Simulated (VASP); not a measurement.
VASP runs on Ni$_{3}$Fe (L1_2) share one base input (PBE GGA, plane waves, VASP's PBE PAW potentials (set 64)) and change the settings named in each case.

### KPOINTS
```
K-points
0
G
  8 8 8
```

POSCAR:
```
Ni3Fe
1.0
  3.5958910000   0.0000000000   0.0000000000
  0.0000000000   3.6495380000   0.0000000000
  0.0000000000   0.0000000000   3.5884310000
Fe Ni
1 3
Cart
  0.0000000000   0.0000000000   0.0000000000
  0.0000000000   1.8247690000   1.7942155000
  1.7979455000   0.0000000000   1.7942155000
  1.8875047612   1.8247690000   0.0000000000
```

### INCAR
```
ALGO = Normal
EDIFF = 1E-6
ENCUT = 400
GGA = PE
ISIF = 2
ISMEAR = 1
ISPIN = 2
LASPH = T
LCHARG = F
LMAXMIX = 4
LORBIT = 10
LREAL = F
LWAVE = F
MAGMOM = 3.0 0.7 0.7 0.7
NELM = 100
PREC = Accurate
SIGMA = 0.1
SYSTEM = Ni3Fe
```

POTCAR, in this order: Fe Ni (PBE.64 set). Program: vasp_std.

```json
[
 {"change": "base run", "E(σ→0) (eV/atom)": "-6.2223", "pressure (GPa)": "-9.38", "largest force (eV/Å)": "0.580", "moment (μB)": "4.96", "−TS (eV)": "-0.0020"},
 {"change": "LDAU = .TRUE., LDAUJ = 0 0, LDAUL = 2 2, LDAUTYPE = 2, LDAUU = 1.0 1.0", "E(σ→0) (eV/atom)": "-5.5527", "pressure (GPa)": "-9.93", "largest force (eV/Å)": "0.589", "moment (μB)": "5.08", "−TS (eV)": "-0.0013"},
 {"change": "LDAU = .TRUE., LDAUJ = 0 0, LDAUL = 2 2, LDAUTYPE = 2, LDAUU = 2.0 2.0", "E(σ→0) (eV/atom)": "-4.9092", "pressure (GPa)": "-10.31", "largest force (eV/Å)": "0.599", "moment (μB)": "5.19", "−TS (eV)": "-0.0015"},
 {"change": "LDAU = .TRUE., LDAUJ = 0 0, LDAUL = 2 2, LDAUTYPE = 2, LDAUU = 3.0 3.0", "E(σ→0) (eV/atom)": "-4.2946", "pressure (GPa)": "-10.08", "largest force (eV/Å)": "0.601", "moment (μB)": "5.35", "−TS (eV)": "0.0001"}
]
```
 Energies of different potentials or functionals have different zeros.  The base run's pressure lies -0.49 GPa from that at 550 eV (Pulay error).

Left out are runs that ran out of time, are held back, or changed the cell or the kind of run, fixed moments of cells without a moment, rows past the twelfth, gaps on odd meshes, pressures of charged cells and columns that move by less than the noise.

The compound is Ni3Fe in the L1_2 structure. The cell was not relaxed at this level, it is distorted from the ideal structure. The spin order is the one that the start imposed; others were not tried in this run.
